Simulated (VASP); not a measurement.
Calculation: PBE GGA, VASP's PBE PAW potentials (set 64) (plane waves; VASP).

The input files of a VASP run:

### POSCAR
```
MoS2
1
    3.1500720000     0.0000000000     0.0000000000
   -1.5750360000     2.7280420000     0.0000000000
    0.0000000000     0.0000000000    13.0321100000
Mo S
2 4
Direct
  0.0000000000   0.0000000000   0.2500000000
  0.0000000000   0.0000000000   0.7500000000
  0.3333330000   0.6666670000   0.3677400000
  0.6666670000   0.3333330000   0.6322600000
  0.6666670000   0.3333330000   0.8677400000
  0.3333330000   0.6666670000   0.1322600000
```

### INCAR
```
# general
SYSTEM   =  MoS2
PREC     =  Accurate
ENCUT    =  300
LREAL    =  F   # projection in real space or not
LASPH    =  T

# electronic loop
EDIFF    =  1E-6
NELM     =  100   # most electronic steps
ALGO     =  Normal
LMAXMIX  =  4

# smearing
ISMEAR   =  0   # Gaussian
SIGMA    =  0.02   # width (eV)

# functional
GGA      =  PE   # PBE

# ions
ISIF     =  2   # forces and stress, cell fixed

# output
LWAVE    =  F
LCHARG   =  F
```

**KPOINTS**
```
Automatic mesh
0
Gamma
6 6 2
0 0 0
```

POTCAR, in this order: Mo_sv S (PBE.64 set). Program: vasp_std.

The run wrote:

### OSZICAR
```
       N       E                     dE             d eps       ncg     rms          rms(c)
DAV:   1     0.313250746290E+03    0.31325E+03   -0.22992E+04  1044   0.103E+03
DAV:   2    -0.301601543228E+02   -0.34341E+03   -0.33509E+03  1127   0.317E+02
DAV:   3    -0.460830466651E+02   -0.15923E+02   -0.15847E+02  1101   0.616E+01
DAV:   4    -0.464152526364E+02   -0.33221E+00   -0.33156E+00  1092   0.878E+00
DAV:   5    -0.464228679547E+02   -0.76153E-02   -0.76131E-02  1133   0.125E+00    0.361E+01
DAV:   6    -0.442137582063E+02    0.22091E+01   -0.20956E+01   970   0.245E+01    0.137E+01
DAV:   7    -0.438418415363E+02    0.37192E+00   -0.79378E+00   964   0.147E+01    0.847E+00
DAV:   8    -0.435657083381E+02    0.27613E+00   -0.12942E+00  1128   0.635E+00    0.272E+00
DAV:   9    -0.435759983528E+02   -0.10290E-01   -0.13492E-01  1182   0.168E+00    0.129E+00
DAV:  10    -0.435692084730E+02    0.67899E-02   -0.60334E-02  1063   0.136E+00    0.269E-01
DAV:  11    -0.435691435368E+02    0.64936E-04   -0.26182E-03  1100   0.286E-01    0.146E-01
DAV:  12    -0.435690919128E+02    0.51624E-04   -0.46285E-04  1164   0.109E-01    0.575E-02
DAV:  13    -0.435691207921E+02   -0.28879E-04   -0.21081E-04  1085   0.751E-02    0.200E-02
DAV:  14    -0.435691200406E+02    0.75148E-06   -0.20303E-05  1059   0.267E-02    0.765E-03
DAV:  15    -0.435691211672E+02   -0.11266E-05   -0.36857E-06  1034   0.798E-03    0.401E-03
DAV:  16    -0.435691209142E+02    0.25307E-06   -0.99966E-07   723   0.621E-03
   1 F= -.43569121E+02 E0= -.43569121E+02  d E =-.635713E-88
```

### OUTCAR
```
------------------------ aborting loop because EDIFF is reached ----------------------------------------
  FORCE on cell =-STRESS in cart. coord.  units (eV):
  Direction    XX          YY          ZZ          XY          YZ          ZX
  --------------------------------------------------------------------------------------
  Total        3.5640651      3.5640641      4.9611009      0.0000000     -0.0000000      0.0000000
  in kB       50.9882303     50.9882163     70.9745050      0.0000000     -0.0000000      0.0000000
  external PRESSURE =      57.6503172 kB  Pullay stress =       0.0000000 kB
  volume of cell :      111.99
      direct lattice vectors                 reciprocal lattice vectors
     3.150072000  0.000000000  0.000000000     0.317453061  0.183281636  0.000000000
    -1.575036000  2.728042000  0.000000000     0.000000000  0.366563271  0.000000000
     0.000000000  0.000000000 13.032110000     0.000000000  0.000000000  0.076733545
 POSITION                                       TOTAL-FORCE (eV/Angst)
 -----------------------------------------------------------------------------------
      0.00000      0.00000      3.25803        -0.000000      0.000000     -0.000000
      0.00000      0.00000      9.77408         0.000000     -0.000000     -0.000000
     -0.00000      1.81870      4.79243        -0.000000      0.000000      0.736093
      1.57504      0.90935      8.23968         0.000000      0.000000     -0.736093
      1.57504      0.90935     11.30848         0.000000      0.000000      0.736093
     -0.00000      1.81870      1.72363        -0.000000      0.000000     -0.736093
 -----------------------------------------------------------------------------------
    total drift:                                0.000000      0.000000      0.000000
  FREE ENERGIE OF THE ION-ELECTRON SYSTEM (eV)
  ---------------------------------------------------
  free  energy   TOTEN  =       -43.5691209142 eV

  energy  without entropy=      -43.5691209142  energy(sigma->0) =      -43.56912091
```
(Selected blocks of OUTCAR.)

At this cut-off the stress carries a Pulay error, which pulls relaxed volumes low.

The structure is a computed database's MoS2 entry with its cell scaled, and it was not relaxed afterwards, so the large pressure and the forces on S are those of a compressed cell, not of MoS2 at rest. Mo sits directly above Mo in the next layer, unlike in ordinary 2H-MoS2; how this stacking stands against other phases isn't given here.
